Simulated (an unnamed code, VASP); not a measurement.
# Cross-check of PbS between VASP and the unnamed code, part 2 of 2

One calculation is typed for both programs; each brings its own data sets. How far apart do they land? The cell is taken from a series of runs on this material, whose earlier steps may have relaxed, scaled, displaced or heated it; both programs get it as it stands.

VASP 6.6.1 and the unnamed code.

So far. Step 2 (unnamed code: single point, HSE06): The run ends at a pressure of -0.27 GPa.

### 3. VASP: single point, HSE06

Level of this step: HSE06; plane waves and PAW (Pb_d, S) (VASP).

The same cell, functional, mesh and smearing now go to VASP, with its own data sets.

Lines of VASP's logs that name or quote its potential files are left out.

The run reads the wave functions of an earlier VASP run, which isn't shown here.

Contents of INCAR:

```
SYSTEM = PbS
PREC = Accurate
ENCUT = 400
EDIFF = 1E-06
NELM = 100
ISMEAR = -1
SIGMA = 0.02
LREAL = .FALSE.
ALGO = Normal
LHFCALC = .TRUE.
AEXX = 0.25
GGA = PE
HFSCREEN = 0.208
LASPH = .TRUE.
NBANDS = 26
PRECFOCK = Fast
LORBIT = 11
LWAVE = .FALSE.
LCHARG = .FALSE.
KPAR = 8
ISIF = 2
```

Contents of POSCAR:

```
PbS
1.0
    4.2574096200      0.0000000000      0.0000000000
    0.0000000000      4.2574096200      0.0000000000
    0.0000000000      0.0000000000      5.8729902690
Pb S
2 2
Direct
    0.0000000000      0.0000000000      0.0000000000
    0.5000000000      0.5000000000      0.5000000000
    0.0000000000      0.0000000000      0.5000000000
    0.5000000000      0.5000000000      0.0000000000
```

Contents of KPOINTS:

```
Automatic mesh
0
Gamma
5 5 3
0 0 0
```

Potentials, in the order of the species: Pb_d and S (PBE family, release 64).

Launch:

```
$ mpirun -np 8 vasp_std
```

Numbers of over 12 decimals in the logs are rounded to 6 here.

Log:

```text
[banner, memory and clock lines left out]
running    8 mpi-ranks, on    1 nodes
 distrk:  each k-point on    1 cores,    8 groups
 distr:  one band on    1 cores,    1 groups

 POSCAR found type information on POSCAR PbS
 POSCAR found :  2 types and       4 ions
|                                                                             |
|           W    W    AA    RRRRR   N    N  II  N    N   GGGG   !!!           |
|           W    W   A  A   R    R  NN   N  II  NN   N  G    G  !!!           |
|           W    W  A    A  R    R  N N  N  II  N N  N  G       !!!           |
|           W WW W  AAAAAA  RRRRR   N  N N  II  N  N N  G  GGG   !            |
|           WW  WW  A    A  R   R   N   NN  II  N   NN  G    G                |
|           W    W  A    A  R    R  N    N  II  N    N   GGGG   !!!           |
|                                                                             |
|     For optimal performance we recommend to set                             |
|       NCORE = 2 up to number-of-cores-per-socket                            |
|     NCORE specifies how many cores store one orbital (NPAR=cpu/NCORE).      |
|     This setting can greatly improve the performance of VASP for DFT.       |
|     The default, NCORE=1 might be grossly inefficient on modern             |
|     multi-core architectures or massively parallel machines. Do your        |
|     Unfortunately you need to use the default for GW and RPA                |
|     calculations (for HF NCORE is supported but not extensively tested      |
|     yet).                                                                   |
|                                                                             |

 LDA part: xc-table for (Slater+PW92), standard interpolation
 found WAVECAR, reading the header
 POSCAR, INCAR and KPOINTS ok, starting setup
 FFT: planning ... GRIDC
 FFT: planning ... GRID_SOFT
 FFT: planning ... GRID
 reading WAVECAR
 the WAVECAR file was read successfully
 initial charge from wavefunction
 entering main loop
       N       E                     dE             d eps       ncg     rms          rms(c)
DAV:   1    -0.208712928265E+02   -0.20871E+02   -0.81359E-01   680   0.915E+00    0.124E+00
DAV:   2    -0.208805388724E+02   -0.92460E-02   -0.63981E-02   748   0.133E+00    0.752E-01
DAV:   3    -0.208788290816E+02    0.17098E-02   -0.70608E-03   854   0.736E-01    0.468E-01
DAV:   4    -0.208785022715E+02    0.32681E-03   -0.95201E-04   744   0.277E-01    0.274E-01
DAV:   5    -0.208784184621E+02    0.83809E-04   -0.12659E-04   842   0.121E-01    0.150E-01
DAV:   6    -0.208783809991E+02    0.37463E-04   -0.25366E-05   706   0.527E-02    0.748E-02
DAV:   7    -0.208783704805E+02    0.10519E-04   -0.11445E-05   622   0.263E-02    0.342E-02
DAV:   8    -0.208783680514E+02    0.24291E-05   -0.31215E-06   616   0.135E-02    0.169E-02
DAV:   9    -0.208783677178E+02    0.33366E-06   -0.10164E-06   394   0.770E-03
   1 F= -.20878368E+02 E0= -.20878368E+02  d E =-.126886E-10
```

OUTCAR, selected parts (step 3):

```text
ion  position               nearest neighbor table
   1  0.000  0.000  0.000-   3 2.94   3 2.94   4 3.01   4 3.01   4 3.01   4 3.01
   2  0.500  0.500  0.500-   4 2.94   4 2.94   3 3.01   3 3.01   3 3.01   3 3.01
   3  0.000  0.000  0.500-   1 2.94   1 2.94   2 3.01   2 3.01   2 3.01   2 3.01
   4  0.500  0.500  0.000-   2 2.94   2 2.94   1 3.01   1 3.01   1 3.01   1 3.01

  LATTYP: Found a simple tetragonal cell.
 ALAT       =     4.2574096200
 C/A-ratio  =     1.3794750313

 Subroutine GETGRP returns: Found 16 space group operations
 (whereof 16 operations were pure point group operations)

The static configuration has the point symmetry D_4h.

 Found     12 irreducible k-points:

   k-points           NKPTS =     12   k-points in BZ     NKDIM =     75   number of bands    NBANDS=     26

   dimension x,y,z NGX =    28 NGY =   28 NGZ =   40
   dimension x,y,z NGXF=    56 NGYF=   56 NGZF=   80

   ENCUT  =  400.0 eV  29.40 Ry    5.42 a.u.   6.94  6.94  9.58*2*pi/ulx,y,z

   NELECT =      40.0000    total number of electrons

 k-points in reciprocal lattice and weights: Automatic mesh
   0.00000000  0.00000000  0.00000000       0.013
   0.20000000  0.00000000  0.00000000       0.053
   0.40000000  0.00000000  0.00000000       0.053
   0.20000000  0.20000000  0.00000000       0.053
   0.40000000  0.20000000  0.00000000       0.107
   0.40000000  0.40000000  0.00000000       0.053
   0.00000000  0.00000000  0.33333333       0.027
   0.20000000  0.00000000  0.33333333       0.107
   0.40000000  0.00000000  0.33333333       0.107
   0.20000000  0.20000000  0.33333333       0.107
   0.40000000  0.20000000  0.33333333       0.213
   0.40000000  0.40000000  0.33333333       0.107

  exchange ACFDT corr.  =         0.00000000  see jH, gK, PRB 81, 115126

 average (electrostatic) potential at core
       1 -86.0456       2 -86.0456       3 -81.9916       4 -81.9916

 E-fermi :   5.2036

 k-point     1 :       0.0000    0.0000    0.0000
  band No.  band energies     occupation
    ...
     16       1.4362      2.00000
     17       1.4362      2.00000
     18       2.6629      2.00000
     19       2.8913      2.00000
     20       2.8913      2.00000
     21       9.6581      0.00000
     22      11.0672      0.00000
     23      11.0672      0.00000
     24      11.6690      0.00000
     25      11.6715      0.00000
    ...

 k-point     2 :       0.2000    0.0000    0.0000
  band No.  band energies     occupation
    ...
     16       1.7819      2.00000
     17       2.1622      2.00000
     18       2.3768      2.00000
     19       3.0919      2.00000
     20       3.6174      2.00000
     21       9.0389      0.00000
     22       9.5152      0.00000
     23       9.6085      0.00000
     24      10.5111      0.00000
     25      10.8452      0.00000
    ...

 k-point     3 :       0.4000    0.0000    0.0000
  band No.  band energies     occupation
    ...
     16       1.5815      2.00000
     17       2.6343      2.00000
     18       3.2670      2.00000
     19       3.5739      2.00000
     20       4.5462      2.00000
     21       7.1200      0.00000
     22       7.9076      0.00000
     23       8.2552      0.00000
     24       8.7863      0.00000
     25      10.3619      0.00000
    ...

  Total       -0.5722411     -0.5722411      0.4296370      0.0000000      0.0000000      0.0000000
  in kB       -8.6127037     -8.6127037      6.4663929      0.0000000      0.0000000      0.0000000
  external PRESSURE =      -3.5863382 kB  Pullay stress =       0.0000000 kB

  energy-cutoff  :      400.00
  volume of cell :      106.45
      direct lattice vectors                 reciprocal lattice vectors
     4.257409620  0.000000000  0.000000000     0.234884610  0.000000000  0.000000000
     0.000000000  4.257409620  0.000000000     0.000000000  0.234884610  0.000000000
     0.000000000  0.000000000  5.872990269     0.000000000  0.000000000  0.170271013

 POSITION                                       TOTAL-FORCE (eV/Angst)
 -----------------------------------------------------------------------------------
      0.00000      0.00000      0.00000        -0.000000     -0.000000      0.000000
      2.12870      2.12870      2.93650         0.000000      0.000000      0.000000
      0.00000      0.00000      2.93650        -0.000000     -0.000000     -0.000000
      2.12870      2.12870      0.00000        -0.000000     -0.000000      0.000000
 -----------------------------------------------------------------------------------
    total drift:                               -0.000012      0.000007     -0.000014

  FREE ENERGIE OF THE ION-ELECTRON SYSTEM (eV)
  ---------------------------------------------------
  free  energy   TOTEN  =       -20.8783677178 eV

  energy  without entropy=      -20.8783677177  energy(sigma->0) =      -20.87836772

 total charge
# of ion       s       p       d       tot
------------------------------------------
    1        1.518   0.465   9.848  11.831
    2        1.518   0.465   9.848  11.831
    3        1.344   2.350   0.000   3.694
    4        1.344   2.350   0.000   3.694
--------------------------------------------------
tot          5.725   5.629  19.696  31.051

[... 3 further parts left out ...]
```

The run ends at a pressure of -0.36 GPa.

### 4. Comparison

Known differences besides the potentials themselves: exact exchange at q = 0 is treated differently, which shows on coarse meshes; VASP keeps PBE cores, the unnamed code makes them for the functional; the cutoff is 600 eV in the unnamed code and 400 eV in VASP; VASP takes a coarser grid for exact exchange (PRECFOCK = Fast). Total energies have different zeros and are not compared.

The two programs side by side:

```csv
quantity,unnamed code,VASP,difference
pressure (GPa),-0.27,-0.36,+0.09
gap on the k mesh (eV),1.990,1.988,+0.002
```

A gap on the mesh is an upper bound, since the band edges may lie between its points; neither run holds spin-orbit coupling, which can move the band edges of a compound of Pb.

### 5. Outcome

```json
{"difference in gap on the k mesh (single point, HSE06)": "0.0019 eV"}
```

What this shows: The difference in gap on the k mesh is 0.0019 eV (single point, HSE06), within the 0.08 eV picked in this series as the mark of a large difference. Such differences can come from data sets, numerical settings and the points named under the comparisons, not from the functional's error against experiment.

[Lines on the potential files, build, host, timing and source positions are cut from VASP's logs without a mark.]

[Logs are printed without paths, hosts, clocks, repeated set-up lines and the standing remarks that a program may print on its own settings, such as how far it seeks lower states.]

[Hosts, paths, dates, database ids (printed as entryN), source tags and the programs' standing remarks are cut or masked in the printed files.]

[VASP runs that did not converge can be left out without a line of their own.]
